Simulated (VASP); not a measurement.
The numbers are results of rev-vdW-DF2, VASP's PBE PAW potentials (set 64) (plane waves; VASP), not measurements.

The input files of a VASP run:

**INCAR**
```
# general
SYSTEM   = Pd
PREC     = Accurate
ENCUT    = 520
LREAL    = .False.   # projection in real space or not
LASPH    = .True.   # aspherical one-centre terms

# electronic loop
EDIFF    = 1E-7   # SCF stop (eV)
NELM     = 100
ALGO     = Normal
LMAXMIX  = 4

# smearing
ISMEAR   = 1   # Methfessel-Paxton
SIGMA    = 0.1

# functional
GGA      = MK
LUSE_VDW = .True.
AGGAC    = 0.0
PARAM1   = 0.1234568
PARAM2   = 0.7114
ZAB_VDW  = -1.8867

# ions
ISIF     = 2   # forces and stress, cell fixed

# output
LWAVE    = .False.
LCHARG   = .False.
```

### KPOINTS
```
Automatic mesh
0
Gamma
16 16 16
0 0 0
```

**POSCAR**
```
Pd
1.9929330
  0.0000000000   0.9999998408   0.9999998408
  0.9999998408   0.0000000000   0.9999998408
  0.9999998408   0.9999998408   0.0000000000
Pd
1
Cartesian
  0.0000000000   0.0000000000   0.0000000000
```

POTCAR, in this order: Pd (PBE.64 set). Program: vasp_std.

**Question.** Predict the energy per atom (σ→0), pressure, band gap (on the k-mesh).

**Answer.** 
The energy per atom (σ→0) comes out as -2.672 eV/atom and the band gap (on the k-mesh) is none (metal, semimetal or under 0.01 eV). The pressure is -9.35 GPa.

OSZICAR:
```
...
DAV:   5    -0.295470877152E+01   -0.26906E-04   -0.26905E-04  3005   0.140E-01    0.646E+00
DAV:   6    -0.268324721400E+01    0.27146E+00   -0.14428E+00  2663   0.110E+01    0.299E+00
DAV:   7    -0.267585305603E+01    0.73942E-02   -0.34105E-03  2802   0.730E-01    0.166E+00
DAV:   8    -0.267252841411E+01    0.33246E-02   -0.99944E-04  2775   0.261E-01    0.249E-02
DAV:   9    -0.267253490223E+01   -0.64881E-05   -0.80107E-06  3714   0.289E-02    0.933E-03
DAV:  10    -0.267253803849E+01   -0.31363E-05   -0.14044E-06  2849   0.143E-02    0.136E-03
DAV:  11    -0.267253797437E+01    0.64118E-07   -0.26573E-08  1912   0.142E-03
   1 F= -.26725380E+01 E0= -.26723749E+01  d E =-.489085E-03
```

The compound is Pd in the fcc structure. This cell is one point of a volume scan, at 1.06 of the reference volume.
